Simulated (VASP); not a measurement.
Given:

```
CELL_PARAMETERS angstrom
      9.31125     0.00000     0.00000
      0.00000     9.31125     0.00000
      0.00000     0.00000     8.90603
ATOMIC_POSITIONS crystal
  Ti 0.00000 0.00000 0.00000
  Ti 0.25000 0.25000 0.16667
  Ti 0.00000 0.00000 0.33333
  Ti 0.25000 0.25000 0.50000
  Ti 0.00000 0.00000 0.66667
  Ti 0.25000 0.25000 0.83333
  Ti 0.00000 0.50000 0.00000
  Ti 0.25000 0.75000 0.16667
  Ti 0.00000 0.50000 0.33333
  Ti 0.25000 0.75000 0.50000
  Ti 0.00000 0.50000 0.66667
  Ti 0.25000 0.75000 0.83333
  Ti 0.50000 0.00000 0.00000
  Ti 0.75000 0.25000 0.16667
  Ti 0.50000 0.00000 0.33333
  Ti 0.75000 0.25000 0.50000
  Ti 0.50000 0.00000 0.66667
  Ti 0.75000 0.25000 0.83333
  Ti 0.50413 0.49611 0.99836
  Ti 0.75000 0.75000 0.16667
  Ti 0.75000 0.75000 0.50000
  Ti 0.50291 0.50465 0.66928
  Ti 0.75000 0.75000 0.83333
  O  0.15250 0.15250 0.00000
  O  0.40250 0.09750 0.16667
  O  0.09750 0.40250 0.16667
  O  0.34750 0.34750 0.00000
  O  0.15250 0.15250 0.33333
  O  0.40250 0.09750 0.50000
  O  0.09750 0.40250 0.50000
  O  0.35102 0.34503 0.32961
  O  0.15250 0.15250 0.66667
  O  0.40250 0.09750 0.83333
  O  0.09750 0.40250 0.83333
  O  0.34750 0.34750 0.66667
  O  0.15250 0.65250 0.00000
  O  0.39986 0.60139 0.16874
  O  0.09750 0.90250 0.16667
  O  0.34750 0.84750 0.00000
  O  0.15250 0.65250 0.33333
  O  0.40739 0.60062 0.49979
  O  0.09750 0.90250 0.50000
  O  0.34750 0.84750 0.33333
  O  0.15250 0.65250 0.66667
  O  0.40250 0.59750 0.83333
  O  0.09750 0.90250 0.83333
  O  0.34750 0.84750 0.66667
  O  0.65250 0.15250 0.00000
  O  0.90250 0.09750 0.16667
  O  0.60214 0.40198 0.16545
  O  0.84750 0.34750 0.00000
  O  0.65250 0.15250 0.33333
  O  0.90250 0.09750 0.50000
  O  0.59748 0.40037 0.50246
  O  0.84750 0.34750 0.33333
  O  0.65250 0.15250 0.66667
  O  0.90250 0.09750 0.83333
  O  0.59750 0.40250 0.83333
  O  0.84750 0.34750 0.66667
  O  0.65250 0.65250 0.00000
  O  0.90250 0.59750 0.16667
  O  0.59750 0.90250 0.16667
  O  0.84750 0.84750 0.00000
  O  0.65018 0.65199 0.33031
  O  0.90250 0.59750 0.50000
  O  0.59750 0.90250 0.50000
  O  0.84750 0.84750 0.33333
  O  0.65250 0.65250 0.66667
  O  0.90250 0.59750 0.83333
  O  0.59750 0.90250 0.83333
  O  0.84750 0.84750 0.66667
```

Level of theory: PBE GGA, VASP's PBE PAW potentials (set 64) (plane waves; VASP). Settings: PREC = Normal, LREAL = Auto, ISYM = 0, EDIFF = 1E-5, 400 eV cut-off, 1×1×1 Γ-centred mesh, Gaussian smearing of 0.050 eV, potentials Ti O. Starting moments (MAGMOM): 71*0.0282. The cell's moment is fixed (NUPDOWN = 2).

The supercell is sampled at Γ alone, which is coarse: total energies, pressure and levels can be off, energies of defects by several tenths of an eV.

Question: The ions are relaxed. Give the cell that the relaxation ends in.

Answer: 
```
CELL_PARAMETERS angstrom
      9.31125     0.00000     0.00000
      0.00000     9.31125     0.00000
      0.00000     0.00000     8.90603
ATOMIC_POSITIONS crystal
  Ti 0.00065 0.00002 0.00108
  Ti 0.25540 0.25545 0.17144
  Ti 0.00011 0.00005 0.33346
  Ti 0.25546 0.25549 0.49510
  Ti 0.00059 0.00031 0.66585
  Ti 0.24690 0.24690 0.83330
  Ti 0.99980 0.49983 0.00037
  Ti 0.25435 0.74550 0.16810
  Ti 0.99991 0.49988 0.33335
  Ti 0.25433 0.74566 0.49848
  Ti 0.99985 0.49978 0.66634
  Ti 0.25432 0.74531 0.83333
  Ti 0.49984 0.99982 0.00037
  Ti 0.74595 0.25408 0.16831
  Ti 0.49984 0.99989 0.33334
  Ti 0.74571 0.25393 0.49863
  Ti 0.49982 0.99977 0.66633
  Ti 0.74584 0.25392 0.83340
  Ti 0.50053 0.50007 0.01235
  Ti 0.74475 0.74482 0.17138
  Ti 0.74489 0.74490 0.49517
  Ti 0.50041 0.50020 0.65422
  Ti 0.75392 0.75392 0.83324
  O  0.15214 0.15194 0.99968
  O  0.40362 0.09864 0.16637
  O  0.09885 0.40360 0.16632
  O  0.34807 0.34774 0.99736
  O  0.15117 0.15116 0.33325
  O  0.40378 0.09881 0.50017
  O  0.09883 0.40357 0.50018
  O  0.34340 0.34333 0.33324
  O  0.15217 0.15197 0.66675
  O  0.40290 0.09895 0.83326
  O  0.09905 0.40270 0.83328
  O  0.34793 0.34797 0.66912
  O  0.14722 0.65440 0.99802
  O  0.39362 0.60677 0.14909
  O  0.09758 0.90272 0.16572
  O  0.34583 0.85301 0.99792
  O  0.15029 0.65232 0.33331
  O  0.39366 0.60715 0.51761
  O  0.09758 0.90278 0.50087
  O  0.34779 0.85008 0.33323
  O  0.14729 0.65430 0.66841
  O  0.40051 0.59979 0.83330
  O  0.09789 0.90216 0.83323
  O  0.34579 0.85313 0.66856
  O  0.65456 0.14703 0.99811
  O  0.90298 0.09736 0.16559
  O  0.60724 0.39342 0.14914
  O  0.85329 0.34563 0.99795
  O  0.65250 0.15003 0.33323
  O  0.90284 0.09727 0.50090
  O  0.60699 0.39311 0.51753
  O  0.85030 0.34755 0.33345
  O  0.65460 0.14696 0.66856
  O  0.90252 0.09775 0.83332
  O  0.60009 0.40020 0.83327
  O  0.85321 0.34565 0.66853
  O  0.65260 0.65232 0.99727
  O  0.90157 0.59648 0.16641
  O  0.59663 0.90142 0.16639
  O  0.84840 0.84821 0.99991
  O  0.65710 0.65685 0.33333
  O  0.90165 0.59659 0.50014
  O  0.59657 0.90137 0.50015
  O  0.84921 0.84910 0.33321
  O  0.65259 0.65227 0.66922
  O  0.90153 0.59754 0.83323
  O  0.59760 0.90129 0.83327
  O  0.84837 0.84824 0.66662
``` The cell ends with 2.00 μB, on the first 30 sites -0.02 -0.01 -0.01 -0.01 -0.02 -0.02 -0.02 -0.02 -0.01 -0.02 -0.02 -0.03 -0.02 -0.02 -0.01 -0.02 -0.02 -0.03 -0.03 -0.01 -0.01 -0.03 -0.02 0.04 0.02 0.02 0.04 0.04 0.02 0.02 μB.

Question: How much energy does the relaxation gain?

Answer: The energy (σ→0) changes by -27.4 meV/atom, in 20 ionic steps, at the fixed moment of 2 μB. The electronic loop reached its limit of 100 iterations unconverged during the run, so the gain is rough if that was at the first geometry.

The cell is a supercell with a defect, built from TiO2 (rutile): vac_Ti.
